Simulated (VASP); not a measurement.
# RPA total energies of ZnO (zincite), part 2 of 4

Aim: total energies of ZnO (zincite) from exact exchange and RPA correlation, beside cheaper functionals. The scan starts from a database cell, scaled to the smallest volume of the series. The cell is of the wurtzite type, one of the forms listed for this formula. Left out of this account: 4 further runs (empty bands, exx and self-consistent run: the chain at volume ratio 0.99 didn't finish; RPA: ended at its time limit). The start is a cell from a database of measured crystal structures.

VASP 6.6.1, plane waves and PAW; the level of theory is named at each step.

So far, gap on the k-mesh (eV): step 2 (orbitals, volume ratio 0.92) 0.884.

## Step 5: RPA correlation, volume ratio 0.92

This step: RPA correlation on LDA orbitals; plane waves and PAW (Zn_GW, O_GW) (VASP 6.6.1).

The RPA correlation energy follows from the response function on imaginary frequencies; VASP computes it for a row of response cutoffs and extrapolates.

INCAR

```
SYSTEM = ZnO
PREC = Accurate
ENCUT = 460
ISMEAR = 0
SIGMA = 0.05
LREAL = .FALSE.
GGA = CA
NBANDS = 1000
ALGO = ACFDT
ENCUTGW = 200
NOMEGA = 12
PRECFOCK = Fast
LWAVE = .FALSE.
LCHARG = .FALSE.
```

POSCAR

```
ZnO
1.0
    3.1602406537      0.0000000000      0.0000000000
   -1.5801203269      2.7368486882      0.0000000000
    0.0000000000      0.0000000000      5.0630144059
Zn O
2 2
Direct
    0.6666666667      0.3333333333      0.0000000000
    0.3333333333      0.6666666667      0.5000000000
    0.3333333333      0.6666666667      0.8790100000
    0.6666666667      0.3333333333      0.3790100000
```

KPOINTS

```
Automatic mesh
0
Gamma
6 6 3
0 0 0
```

PAW data sets: Zn_GW and O_GW (LDA family, release 64).

Started as:

```console
mpirun -np 4 vasp_std
```

The log of the run:

```text
[banner, memory and clock lines left out]
running    4 mpi-ranks, on    1 nodes
 distrk:  each k-point on    4 cores,    1 groups
 distr:  one band on    1 cores,    4 groups

 POSCAR found type information on POSCAR ZnO
 POSCAR found :  2 types and       4 ions
 LDA part: xc-table for (Slater(with rela. corr.)+CA(PZ))
 , standard interpolation
 found WAVECAR, reading the header
 POSCAR, INCAR and KPOINTS ok, starting setup
 FFT: planning ... GRIDC
 FFT: planning ... GRID_SOFT
 FFT: planning ... GRID
 reading WAVECAR
 the WAVECAR file was read successfully
 initial charge from wavefunction
 available memory per node:    181.25 GB, setting MAXMEM to    185602

 The Fermi energy was updated, please check that it is located mid-gap
 values below the HOMO (VB) or above the LUMO (CB) will cause erroneous energies
 E-fermi :   4.2278

 the WAVEDER file was read successfully
 set NWRITE>2 for more details about minimax calculation
 number of imaginary grid points requested:      12
 number of distinct grids requested:  1
 quadrature errors minimized for energies in [ 0.884E+00, 0.467E+03 ]
 bosonic grid (T=0, re) determined with error: 0.2771E-06
 bosonic grid (re): 0.2771E-06
       0.2216       0.7281       1.4490       2.6207       4.6626
       8.3676      15.2988      28.6537      55.2491     110.5511
     235.0943     600.6117
energies w=
    0.000    0.222    0.000    0.728    0.000    1.449    0.000    2.621
    0.000    4.663    0.000    8.368    0.000   15.299    0.000   28.654
    0.000   55.249    0.000  110.551    0.000  235.094    0.000  600.612
 responsefunction array rank=     288
 LDA part: xc-table for (Slater(with rela. corr.)+CA(PZ))
 , standard interpolation

 min. memory requirement per mpi rank    563.2 MB, per node   2252.9 MB

 allocating   3 responsefunctions rank=   288
 shmem allocating  12 responsefunctions rank=   288
 response function shared by NCSHMEM nodes    1
 Doing            3  frequencies on each core in blocks of           12
NQ=   1    0.0000    0.0000    0.0000,
|.........|.........|.........|.........
 performed      22540000 updates of chi_q(r,r)
 total number of BLAS operations      14853.37 Gflops
NQ=   2    0.1667   -0.0000    0.0000,
|.........|.........|.........|.........
 performed      45080000 updates of chi_q(r,r)
 total number of BLAS operations      29603.41 Gflops
NQ=   3    0.3333   -0.0000    0.0000,
|.........|.........|.........|.........
 performed      67620000 updates of chi_q(r,r)
 total number of BLAS operations      43340.01 Gflops
NQ=   4    0.5000   -0.0000    0.0000,
|.........|.........|.........|.........
 performed      90160000 updates of chi_q(r,r)
 total number of BLAS operations      57680.35 Gflops
NQ=   5    0.1667    0.1667    0.0000,
|.........|.........|.........|.........
 performed     112700000 updates of chi_q(r,r)
 total number of BLAS operations      71717.20 Gflops
NQ=   6    0.3333    0.1667    0.0000,
|.........|.........|.........|.........
 performed     135240000 updates of chi_q(r,r)
 total number of BLAS operations      85854.85 Gflops
NQ=   7    0.3333    0.3333    0.0000,
|.........|.........|.........|.........
 performed     157780000 updates of chi_q(r,r)
 total number of BLAS operations     100195.18 Gflops
NQ=   8    0.0000    0.0000    0.3333,
|.........|.........|.........|.........
 performed     180320000 updates of chi_q(r,r)
 total number of BLAS operations     115152.24 Gflops
NQ=   9    0.1667   -0.0000    0.3333,
|.........|.........|.........|.........
 performed     202860000 updates of chi_q(r,r)
 total number of BLAS operations     129799.32 Gflops
NQ=  10    0.3333   -0.0000    0.3333,
|.........|.........|.........|.........
 performed     225400000 updates of chi_q(r,r)
 total number of BLAS operations     143735.72 Gflops
NQ=  11    0.5000   -0.0000    0.3333,
|.........|.........|.........|.........
 performed     247940000 updates of chi_q(r,r)
 total number of BLAS operations     157873.37 Gflops
NQ=  12    0.1667    0.1667    0.3333,
|.........|.........|.........|.........
 performed     270480000 updates of chi_q(r,r)
 total number of BLAS operations     172520.44 Gflops
NQ=  13    0.3333    0.1667    0.3333,
|.........|.........|.........|.........
 performed     293020000 updates of chi_q(r,r)
 total number of BLAS operations     186658.09 Gflops
NQ=  14    0.3333    0.3333    0.3333,
|.........|.........|.........|.........
 performed     315560000 updates of chi_q(r,r)
 total number of BLAS operations     200998.43 Gflops
 entering main loop
```

Run time: 49 min. Hardware: 4 MPI ranks of AMD EPYC 7R43, shared host; peak memory 2.5 GiB.

OUTCAR, selected parts (step 5):

```text
   k-points           NKPTS =     14   k-points in BZ     NKDIM =    108   number of bands    NBANDS=   1000

   NELECT =      36.0000    total number of electrons

 E-fermi :   4.2278

 Hartree contr. to MP2           -3.314597      0.000000

 Hartree contr. to MP2           -6.685606      0.000000

 Hartree contr. to MP2          -13.275869      0.000000

 Hartree contr. to MP2           -2.211011      0.000000

      cutoff energy     smooth cutoff   RPA   correlation   Hartree contr. to MP2

      cutoff energy     smooth cutoff   RPA   correlation   Hartree contr. to MP2
---------------------------------------------------------------------------------
            200.000           160.000      -35.7537538254      -60.1088182607
            190.476           152.381      -35.1940494314      -59.1570836850
            181.406           145.125      -34.6031892334      -58.1437296186
            172.768           138.214      -33.9831653929      -57.0726829052
            164.541           131.632      -33.3363533722      -55.9485197594
            156.705           125.364      -32.6648755128      -54.7757800605
            149.243           119.394      -31.9716528283      -53.5610846178
            142.136           113.709      -31.2584095306      -52.3078413158
  linear regression

  converged value                          -42.4157638142      -71.7018759683

[... 8 parts as in an earlier step ...]

[... 1 further part left out ...]
```

Numbers from this step:

```yaml
rpa_correlation_energy: -42.42 eV
```

Extrapolated by the program to an infinite response cutoff, the correlation energy is -10.604 eV an atom. With exact exchange the total is -19.6390 eV an atom.

## Step 6: RPA, one more run

A run with a slip in its input follows, to show how it looks in the output.

Changes to INCAR since step 5:

```diff
@@ -7,3 +7,3 @@
 GGA = CA
-NBANDS = 1000
+NBANDS = 28
 ALGO = ACFDT
```

POSCAR is that of step 5.

KPOINTS is that of step 5.

Started as:

```console
mpirun -np 4 vasp_std
```

The log of the run:

```text
[banner, memory and clock lines left out]
running    4 mpi-ranks, on    1 nodes
 distrk:  each k-point on    4 cores,    1 groups
 distr:  one band on    1 cores,    4 groups

 POSCAR found type information on POSCAR ZnO
 POSCAR found :  2 types and       4 ions
 LDA part: xc-table for (Slater(with rela. corr.)+CA(PZ))
 , standard interpolation
 found WAVECAR, reading the header
  number of bands has changed, file:  1000 present:    28
  trying to continue reading WAVECAR, but it might fail
 POSCAR, INCAR and KPOINTS ok, starting setup
 FFT: planning ... GRIDC
 FFT: planning ... GRID_SOFT
 FFT: planning ... GRID
 reading WAVECAR
 the WAVECAR file was read successfully
 initial charge from wavefunction
 available memory per node:    182.50 GB, setting MAXMEM to    186884

 The Fermi energy was updated, please check that it is located mid-gap
 values below the HOMO (VB) or above the LUMO (CB) will cause erroneous energies
 E-fermi :   4.2278

 the WAVEDER file was read successfully
 set NWRITE>2 for more details about minimax calculation
 number of imaginary grid points requested:      12
 number of distinct grids requested:  1
 quadrature errors minimized for energies in [ 0.884E+00, 0.404E+02 ]
 bosonic grid (T=0, re) determined with error: 0.8312E-09
 bosonic grid (re): 0.8312E-09
       0.1691       0.5344       0.9865       1.6033       2.4968
       3.8383       5.9004       9.1373      14.3648      23.2821
      40.6035      89.3579
energies w=
    0.000    0.169    0.000    0.534    0.000    0.987    0.000    1.603
    0.000    2.497    0.000    3.838    0.000    5.900    0.000    9.137
    0.000   14.365    0.000   23.282    0.000   40.603    0.000   89.358
 responsefunction array rank=     288
 LDA part: xc-table for (Slater(with rela. corr.)+CA(PZ))
 , standard interpolation

 min. memory requirement per mpi rank    102.3 MB, per node    409.3 MB

 allocating   3 responsefunctions rank=   288
 shmem allocating  12 responsefunctions rank=   288
 response function shared by NCSHMEM nodes    1
 Doing            3  frequencies on each core in blocks of           12
NQ=   1    0.0000    0.0000    0.0000,
|.........|.........|.........|.........
 performed        233000 updates of chi_q(r,r)
 total number of BLAS operations        153.72 Gflops
NQ=   2    0.1667   -0.0000    0.0000,
|.........|.........|.........|.........
 performed        466000 updates of chi_q(r,r)
 total number of BLAS operations        306.37 Gflops
NQ=   3    0.3333   -0.0000    0.0000,
|.........|.........|.........|.........
 performed        699000 updates of chi_q(r,r)
 total number of BLAS operations        448.53 Gflops
NQ=   4    0.5000   -0.0000    0.0000,
|.........|.........|.........|.........
 performed        932000 updates of chi_q(r,r)
 total number of BLAS operations        596.94 Gflops
NQ=   5    0.1667    0.1667    0.0000,
|.........|.........|.........|.........
 performed       1165000 updates of chi_q(r,r)
 total number of BLAS operations        742.21 Gflops
NQ=   6    0.3333    0.1667    0.0000,
|.........|.........|.........|.........
 performed       1398000 updates of chi_q(r,r)
 total number of BLAS operations        888.53 Gflops
NQ=   7    0.3333    0.3333    0.0000,
|.........|.........|.........|.........
 performed       1631000 updates of chi_q(r,r)
 total number of BLAS operations       1036.94 Gflops
NQ=   8    0.0000    0.0000    0.3333,
|.........|.........|.........|.........
 performed       1864000 updates of chi_q(r,r)
 total number of BLAS operations       1191.73 Gflops
NQ=   9    0.1667   -0.0000    0.3333,
|.........|.........|.........|.........
 performed       2097000 updates of chi_q(r,r)
 total number of BLAS operations       1343.32 Gflops
NQ=  10    0.3333   -0.0000    0.3333,
|.........|.........|.........|.........
 performed       2330000 updates of chi_q(r,r)
 total number of BLAS operations       1487.55 Gflops
NQ=  11    0.5000   -0.0000    0.3333,
|.........|.........|.........|.........
 performed       2563000 updates of chi_q(r,r)
 total number of BLAS operations       1633.86 Gflops
NQ=  12    0.1667    0.1667    0.3333,
|.........|.........|.........|.........
 performed       2796000 updates of chi_q(r,r)
 total number of BLAS operations       1785.45 Gflops
NQ=  13    0.3333    0.1667    0.3333,
|.........|.........|.........|.........
 performed       3029000 updates of chi_q(r,r)
 total number of BLAS operations       1931.76 Gflops
NQ=  14    0.3333    0.3333    0.3333,
|.........|.........|.........|.........
 performed       3262000 updates of chi_q(r,r)
 total number of BLAS operations       2080.17 Gflops
 entering main loop
```

Wall time 48 s (4 MPI ranks); peak memory 0.59 GiB; 3.1 min of CPU time.

OUTCAR, selected parts (step 6):

```text
   k-points           NKPTS =     14   k-points in BZ     NKDIM =    108   number of bands    NBANDS=     28

   NELECT =      36.0000    total number of electrons

 E-fermi :   4.2278

 Hartree contr. to MP2           -0.877547      0.000000

 Hartree contr. to MP2           -1.794080      0.000000

 Hartree contr. to MP2           -3.528587      0.000000

 Hartree contr. to MP2           -0.587975      0.000000

      cutoff energy     smooth cutoff   RPA   correlation   Hartree contr. to MP2
---------------------------------------------------------------------------------
            200.000           160.000       -8.7508759651      -16.1151491497
            190.476           152.381       -8.7140760807      -16.0522610983
            181.406           145.125       -8.6737079865      -15.9816707313
            172.768           138.214       -8.6296898087      -15.9029920632
            164.541           131.632       -8.5819785972      -15.8159911356
            156.705           125.364       -8.5305700834      -15.7205538828
            149.243           119.394       -8.4755861631      -15.6169324144
            142.136           113.709       -8.4169214393      -15.5048913827
  linear regression

  converged value                           -9.2524585523      -17.0380834096

[... 9 parts as in an earlier step ...]

[... 1 further part left out ...]
```

The run ended without an error. Its correlation energy is -9.252 eV for the cell, against -42.416 eV. The slip: too few bands; the sums over empty states are cut short. It isn't used below.

## Step 7: Comparison: r2SCAN, volume ratio 0.92

This step: r2SCAN; plane waves and PAW (Zn_GW, O_GW) (VASP 6.6.1).

For comparison the same cell is computed with r2SCAN.

INCAR

```
SYSTEM = ZnO
PREC = Accurate
ENCUT = 460
EDIFF = 1E-06
NELM = 100
ISMEAR = 0
SIGMA = 0.05
LREAL = .FALSE.
ALGO = Normal
METAGGA = R2SCAN
LASPH = .TRUE.
NBANDS = 24
LWAVE = .FALSE.
LCHARG = .FALSE.
KPAR = 4
```

POSCAR is that of step 6.

KPOINTS is that of step 6.

Started as:

```console
mpirun -np 4 vasp_std
```

The log of the run:

```text
[banner, memory and clock lines left out]
running    4 mpi-ranks, on    1 nodes
 distrk:  each k-point on    1 cores,    4 groups
 distr:  one band on    1 cores,    1 groups

 POSCAR found type information on POSCAR ZnO
 POSCAR found :  2 types and       4 ions
|                                                                             |
|               ----> ADVICE to this user running VASP <----                  |
|                                                                             |
|     You enforced a specific xc type in the INCAR file but a different       |
|     [... a line on the potential file left out ...]
|     I HOPE YOU KNOW WHAT YOU ARE DOING!                                     |
|                                                                             |

 LDA part: xc-table for (None), standard interpolation
 POSCAR, INCAR and KPOINTS ok, starting setup
 FFT: planning ... GRIDC
 FFT: planning ... GRID_SOFT
 FFT: planning ... GRID
 WAVECAR not read
 entering main loop
       N       E                     dE             d eps       ncg     rms          rms(c)
DAV:   1     0.822006769769E+02    0.82201E+02   -0.16331E+04   784   0.338E+03
DAV:   2    -0.236280746824E+03   -0.31848E+03   -0.30074E+03   760   0.574E+02
DAV:   3    -0.302737048763E+03   -0.66456E+02   -0.64776E+02   896   0.299E+02
DAV:   4    -0.306115675487E+03   -0.33786E+01   -0.33587E+01  1048   0.772E+01
DAV:   5    -0.306196955569E+03   -0.81280E-01   -0.81263E-01   976   0.107E+01    0.947E+00
DAV:   6    -0.295116740233E+03    0.11080E+02   -0.60105E+00  1256   0.135E+02    0.325E+00
DAV:   7    -0.295223516640E+03   -0.10678E+00   -0.38478E+00  1080   0.470E+01    0.241E+00
DAV:   8    -0.295221991853E+03    0.15248E-02   -0.12230E-01  1120   0.672E+00    0.128E+00
DAV:   9    -0.295234037218E+03   -0.12045E-01   -0.62667E-02  1032   0.869E+00    0.446E-01
DAV:  10    -0.295230490035E+03    0.35472E-02   -0.19279E-02  1224   0.751E+00    0.223E-01
DAV:  11    -0.295230409609E+03    0.80426E-04   -0.36379E-03  1096   0.123E+00    0.464E-02
DAV:  12    -0.295230383429E+03    0.26180E-04   -0.41681E-04  1232   0.842E-01    0.399E-02
DAV:  13    -0.295230342930E+03    0.40499E-04   -0.16866E-04  1088   0.338E-01    0.304E-03
DAV:  14    -0.295230345047E+03   -0.21168E-05   -0.68403E-06   992   0.111E-01    0.392E-03
DAV:  15    -0.295230343904E+03    0.11424E-05   -0.14045E-06   528   0.522E-02    0.841E-04
DAV:  16    -0.295230343615E+03    0.28921E-06   -0.25200E-07   472   0.200E-02
   1 F= -.29523034E+03 E0= -.29523034E+03  d E =-.832317E-13
```

It took 34 s on 4 MPI ranks; peak memory 0.51 GiB; 2.2 min of CPU time.

From OUTCAR (step 7):

```text
   NELECT =      36.0000    total number of electrons

 E-fermi :   4.0847

 k-point     1 :       0.0000    0.0000    0.0000
  band No.  band energies     occupation
    ...
     14       2.9180      2.00000
     15       2.9180      2.00000
     16       3.7451      2.00000
     17       3.8472      2.00000
     18       3.8473      2.00000
     19       5.2196      0.00000
     20      10.0156      0.00000
     21      13.0380      0.00000
     22      17.9555      0.00000
     23      17.9557      0.00000
    ...

  Total        3.2051294      3.2051294      3.7936430     -0.0000000      0.0000000      0.0000000
  in kB      117.2670605    117.2670605    138.7991929     -0.0000000      0.0000000      0.0000000
  external PRESSURE =     124.4444380 kB  Pullay stress =       0.0000000 kB

 POSITION                                       TOTAL-FORCE (eV/Angst)
 -----------------------------------------------------------------------------------
      1.58012      0.91228      0.00000        -0.000000      0.000000     -0.115998
     -0.00000      1.82457      2.53151         0.000000     -0.000000     -0.115998
     -0.00000      1.82457      4.45044         0.000000     -0.000000      0.115998
      1.58012      0.91228      1.91893         0.000000      0.000000      0.115998
 -----------------------------------------------------------------------------------
    total drift:                                0.000003      0.000006     -0.078855

  FREE ENERGIE OF THE ION-ELECTRON SYSTEM (eV)
  ---------------------------------------------------
  free  energy   TOTEN  =      -295.2303436152 eV

  energy  without entropy=     -295.2303436152  energy(sigma->0) =     -295.23034362

[... 9 parts as in an earlier step ...]

[... 7 further parts left out ...]
```

The PAW data sets were made with LDA, a small mismatch for this functional.

Numbers from this step:

```yaml
free_energy_toten: -295.2303 eV
fermi_energy: 4.085 eV
pressure: 12.44 GPa
gap_on_the_k_mesh: 1.372 eV
least_direct_gap_on_the_k_mesh: 1.372 eV
```

Its energy is -73.8076 eV an atom, on a zero of its own.

(Continued in part 3 of 4.)

[Lines on the potential files, build, host, timing and source positions are cut from VASP's logs without a mark.]

[Logs are printed without paths, hosts, clocks, repeated set-up lines and the standing remarks that a program may print on its own settings, such as how far it seeks lower states.]

[Hosts, paths, dates, database ids (printed as entryN), source tags and the programs' standing remarks are cut or masked in the printed files.]

[Pressures printed for these runs are not shown converged in the cutoff: they can be off by several GPa and have the wrong sign.]
